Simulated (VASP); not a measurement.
Calculation: PBE GGA, VASP's PBE PAW potentials (set 64) (plane waves; VASP).

The input files of a VASP run:

INCAR:
```
LASPH = .True.
ISIF = 2   ! forces and stress, cell fixed
EDIFF = 1E-6
ALGO = Normal   ! blocked Davidson
LREAL = .False.   ! projection in real space or not
GGA = PE   ! PBE
LWAVE = .False.
PREC = Accurate
LCHARG = .False.
ENCUT = 750   ! plane-wave cut-off (eV)
LMAXMIX = 4   ! l cut-off of mixed one-centre charges
SIGMA = 0.1   ! width (eV)
ISMEAR = 1
SYSTEM = Mo
NELM = 100   ! most electronic steps
```

KPOINTS:
```
Regular mesh
0
Gamma
  15 15 15
```

POSCAR:
```
Mo
2.698950
 -0.5755916190   0.5889527409   0.5672995054
  0.5755916190  -0.5889527409   0.5672995054
  0.5755916190   0.5889527409  -0.5672995054
Mo
1
Cart
  0.0000000000   0.0000000000   0.0000000000
```

POTCAR, in this order: Mo_sv (PBE.64 set). Program: vasp_std.

Task: What will the output report for the number of irreducible k-points (NKPTS), number of bands (NBANDS), largest plane-wave count, number of space-group operations, FFT grid (NGX, NGY, NGZ)?

Result: 
The number of irreducible k-points (NKPTS) comes out as 512, the number of bands (NBANDS) is 11 and the largest plane-wave count is 723. The number of space-group operations is 8 and the FFT grid (NGX, NGY, NGZ) is 24 × 24 × 24.

The compound is Mo in the bcc structure. The cell was not relaxed at this level: it is strained from cubic to body-centred orthorhombic (Immm), with its one atom on the lattice site. The run is one of a series of settings (ENCUT = 750 against the base run), some of them coarse on purpose.
